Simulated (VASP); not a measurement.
Calculation: PBEsol GGA, VASP's PBE PAW potentials (set 64) (plane waves; VASP 6.6.1).

The input files of a VASP run:

File POSCAR:
```
Mg2Si
1.0
  0.0000000000   2.8657643170   2.8657643170
  2.8657643170   0.0000000000   2.8657643170
  2.8657643170   2.8657643170   0.0000000000
Mg Si
2 1
Direct
  0.2500000000   0.2500000000   0.2500000000
  0.7500000000   0.7500000000   0.7500000000
  0.0000000000   0.0000000000   0.0000000000
```

**INCAR**
```
SYSTEM = Mg2Si
PREC = Accurate; ENCUT = 500; LREAL = .False.
LASPH = .True.
EDIFF = 1E-6; NELM = 100; ALGO = Normal
ISMEAR = 1; SIGMA = 0.1
GGA = PS
IBRION = 2; NSW = 40; ISIF = 3
EDIFFG = -0.02; PSTRESS = 450
LWAVE = .False.; LCHARG = .False.
```

### KPOINTS
```
Automatic mesh
0
Gamma
9 9 9
0 0 0
```

POTCAR, in this order: Mg Si (PBE.64 set). Program: vasp_std.

The run wrote:

**OUTCAR**
```
 ion  position               nearest neighbor table
   1  0.250  0.250  0.250-   3 2.48   3 2.48   3 2.48   3 2.48   2 2.87   2 2.87   2 2.87   2 2.87
                             2 2.87   2 2.87
   2  0.750  0.750  0.750-   3 2.48   3 2.48   3 2.48   3 2.48   1 2.87   1 2.87   1 2.87   1 2.87
                             1 2.87   1 2.87
   3  0.000  0.000  0.000-   2 2.48   2 2.48   2 2.48   1 2.48   2 2.48   1 2.48   1 2.48   1 2.48
  LATTYP: Found a face centered cubic cell.
 ALAT       =     5.7315286340
 Subroutine PRICEL returns:
 Original cell was already a primitive cell.
 Subroutine GETGRP returns: Found 48 space group operations
The static configuration has the point symmetry O_h .
The dynamic configuration has the point symmetry O_h .
 Subroutine INISYM returns: Found 48 space group operations
 Subroutine IBZKPT returns following result:
 Found     35 irreducible k-points:

 Following reciprocal coordinates:
            Coordinates               Weight
  0.000000  0.000000  0.000000      1.000000
  0.111111  0.000000  0.000000      8.000000
  0.222222  0.000000  0.000000      8.000000
  0.333333  0.000000  0.000000      8.000000
  0.444444  0.000000  0.000000      8.000000
  0.111111  0.111111  0.000000      6.000000
...
```

**OSZICAR**
```
       N       E                     dE             d eps       ncg     rms          rms(c)
DAV:   1     0.747761851515E+01    0.74776E+01   -0.29052E+03   560   0.721E+02
DAV:   2    -0.884468748350E+01   -0.16322E+02   -0.15450E+02   808   0.720E+01
DAV:   3    -0.911885007019E+01   -0.27416E+00   -0.27437E+00   704   0.106E+01
DAV:   4    -0.911997252196E+01   -0.11225E-02   -0.11224E-02   912   0.796E-01
DAV:   5    -0.911997343193E+01   -0.90997E-06   -0.90948E-06   736   0.185E-02    0.433E+00
DAV:   6    -0.859073459232E+01    0.52924E+00   -0.10176E+00   624   0.460E+00    0.265E+00
DAV:   7    -0.848735355027E+01    0.10338E+00   -0.44947E-01   744   0.314E+00    0.111E+00
DAV:   8    -0.848391253788E+01    0.34410E-02   -0.10824E-02   704   0.740E-01    0.179E-01
DAV:   9    -0.848380389823E+01    0.10864E-03   -0.42461E-04   848   0.116E-01    0.124E-01
DAV:  10    -0.848380278575E+01    0.11125E-05   -0.72273E-05   744   0.508E-02    0.922E-02
DAV:  11    -0.848379904338E+01    0.37424E-05   -0.87337E-06   760   0.166E-02    0.127E-02
DAV:  12    -0.848379905620E+01   -0.12818E-07   -0.24205E-07   424   0.339E-03
   1 F= 0.47368671E+01 E0= 0.47368772E+01  d E =0.473687E+01
       N       E                     dE             d eps       ncg     rms          rms(c)
DAV:   1    -0.580530164817E+01    0.26785E+01   -0.75488E+00   584   0.183E+01    0.283E+00
DAV:   2    -0.555000916671E+01    0.25529E+00   -0.55814E-01   632   0.433E+00    0.143E+00
DAV:   3    -0.549701592547E+01    0.52993E-01   -0.15095E-01   688   0.199E+00    0.295E-01
DAV:   4    -0.549440763819E+01    0.26083E-02   -0.25950E-03   752   0.424E-01    0.288E-01
DAV:   5    -0.549350032115E+01    0.90732E-03   -0.26860E-04   712   0.147E-01    0.249E-02
DAV:   6    -0.549348099173E+01    0.19329E-04   -0.55481E-05   656   0.383E-02    0.200E-02
DAV:   7    -0.549347722840E+01    0.37633E-05   -0.13921E-06   536   0.920E-03    0.483E-03
DAV:   8    -0.549347757433E+01   -0.34593E-06   -0.26599E-07   328   0.303E-03
   2 F= 0.51124387E+01 E0= 0.51122991E+01  d E =0.375572E+00
       N       E                     dE             d eps       ncg     rms          rms(c)
DAV:   1    -0.778968314245E+01   -0.22962E+01   -0.28225E+00   608   0.104E+01    0.168E+00
DAV:   2    -0.768817878144E+01    0.10150E+00   -0.22300E-01   608   0.262E+00    0.886E-01
DAV:   3    -0.766454616369E+01    0.23633E-01   -0.89481E-02   664   0.145E+00    0.169E-01
DAV:   4    -0.766374469266E+01    0.80147E-03   -0.16647E-03   656   0.325E-01    0.120E-01
DAV:   5    -0.766330285839E+01    0.44183E-03   -0.15350E-04   728   0.973E-02    0.468E-02
DAV:   6    -0.766329461320E+01    0.82452E-05   -0.12577E-05   640   0.192E-02    0.284E-02
DAV:   7    -0.766329436156E+01    0.25163E-06   -0.88783E-06   648   0.151E-02
   3 F= 0.45536998E+01 E0= 0.45539213E+01  d E =-.183167E+00
       N       E                     dE             d eps       ncg     rms          rms(c)
DAV:   1    -0.762816251348E+01    0.35132E-01   -0.12927E-03   592   0.225E-01    0.344E-02
DAV:   2    -0.762811695638E+01    0.45557E-04   -0.10815E-04   608   0.572E-02    0.171E-02
DAV:   3    -0.762810959976E+01    0.73566E-05   -0.31505E-05   672   0.275E-02    0.369E-03
DAV:   4    -0.762810985900E+01   -0.25923E-06   -0.43280E-07   288   0.595E-03
   4 F= 0.45534069E+01 E0= 0.45536316E+01  d E =-.183460E+00
```

OUTCAR:
```
------------------------ aborting loop because EDIFF is reached ----------------------------------------
  FORCE on cell =-STRESS in cart. coord.  units (eV):
  Direction    XX          YY          ZZ          XY          YZ          ZX
  --------------------------------------------------------------------------------------
  Total       12.1625640     12.1625640     12.1625640     -0.0000000     -0.0000000      0.0000000
  in kB      449.2998624    449.2998624    449.2998624     -0.0000000     -0.0000000      0.0000000
  external PRESSURE =      -0.7001376 kB  Pullay stress =     450.0000000 kB
  volume of cell :       43.37
      direct lattice vectors                 reciprocal lattice vectors
    -0.000000000  2.788623052  2.788623052    -0.179299959  0.179299959  0.179299959
     2.788623052 -0.000000000  2.788623052     0.179299959 -0.179299959  0.179299959
     2.788623052  2.788623052  0.000000000     0.179299959  0.179299959 -0.179299959
  FREE ENERGIE OF THE ION-ELECTRON SYSTEM (eV)
  ---------------------------------------------------
  free  energy   TOTEN  =        -7.6281098590 eV

  energy  without entropy=       -7.6274355728  energy(sigma->0) =       -7.62788510
  enthalpy is  TOTEN    =         4.5534068776 eV   P V=       12.1815167366

 reached required accuracy - stopping structural energy minimisation
```
(Selected blocks of OUTCAR.)

File CONTCAR:
```
Mg2Si
   1.00000000000000
    -0.0000000000000000    2.7886230516555188    2.7886230516555188
     2.7886230516555188   -0.0000000000000000    2.7886230516555188
     2.7886230516555188    2.7886230516555188    0.0000000000000000
  Mg              Si
     2     1
Direct
     0.2500000000000000    0.2500000000000000    0.2500000000000000
     0.7500000000000000    0.7500000000000000    0.7500000000000000
     1.0000000000000000    0.0000000000000000    1.0000000000000000
```

Energy and stress use the plane-wave basis of the starting cell.

The compound is Mg2Si in the antifluorite structure. This run relaxes it under an external pressure of 45 GPa. Symmetry was kept, so distortions that lower it aren't found.
